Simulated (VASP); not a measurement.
Here is the system:

```xyz
2
Lattice="0.0000 3.0709 3.0709 3.0709 0.0000 3.0709 3.0709 3.0709 0.0000" Properties=species:S:1:pos:R:3 pbc="T T T"
Hg     0.0000     0.0000     0.0000
Te     1.5354     1.5354     1.5354
```

The numbers are results of LDA (Ceperley-Alder, Perdew-Zunger), VASP's LDA PAW potentials (set 64) (plane waves; VASP), not measurements. Settings: 500 eV cut-off, 10×10×10 Γ-centred mesh, first-order Methfessel-Paxton smearing of 0.10 eV, potentials Hg Te.

Energy and stress use the plane-wave basis of the starting cell, which is already compressed, at a pressure of about 10 GPa.

Q: The ions, cell shape and volume at an external pressure of 20.0 GPa are relaxed. Predict the relaxed structure.

A: 
```xyz
2
Lattice="0.0000 2.9822 2.9822 2.9822 0.0000 2.9822 2.9822 2.9822 0.0000" Properties=species:S:1:pos:R:3 pbc="T T T"
Hg     0.0000     0.0000     0.0000
Te     1.4911     1.4911     1.4911
```
Space group F-43m (216), at a tolerance of 0.03 Å.

Q: How do energy and volume change from the first to the last step?

A: The energy (σ→0) changes by +222.8 meV/atom and the volume by -8.4 %, in 5 ionic steps.

The compound is HgTe in the zinc blende structure. This run relaxes it under an external pressure of 20 GPa, where zinc blende is hypothetical: real HgTe has by then transformed to denser phases. Symmetry was kept, so distortions that lower it aren't found.
